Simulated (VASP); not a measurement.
Input:

```xyz
5
Lattice="4.0154 0.0000 0.0000 -2.0077 3.4775 0.0000 0.0000 0.0000 6.8129" Properties=species:S:1:pos:R:3 pbc="T T T"
Ca     0.0000     0.0000     0.0000
Zn     0.0000     2.3183     4.3145
Zn     2.0077     1.1592     2.4984
P      2.0077     1.1592     5.0160
P      0.0000     2.3183     1.7969
```

These are PBE GGA, VASP's PBE PAW potentials (set 64) (plane waves; VASP) values and carry that method's errors. Run with 400 eV cut-off, KSPACING 0.35 per Å, Gaussian smearing of 0.050 eV, potentials Ca_sv Zn P.

Question: Estimate the energy per atom (σ→0), pressure, largest force.

Answer: 
```
Quantity                        Value
---------------------  --------------
energy per atom (σ→0)  -3.690 eV/atom
pressure                    13.9 kbar
largest force              0.164 eV/Å
```

Total energies compare only between runs with the same potentials, cut-off and functional.

The structure comes from a computed database's CaZn2P2 entry (P-3m1); how it stands against other phases isn't given here. The cell was not relaxed at this level. The run is one of a series of settings (KGAMMA = .FALSE., KSPACING = 0.35, KPOINTS file removed against the base run), some of them coarse on purpose.
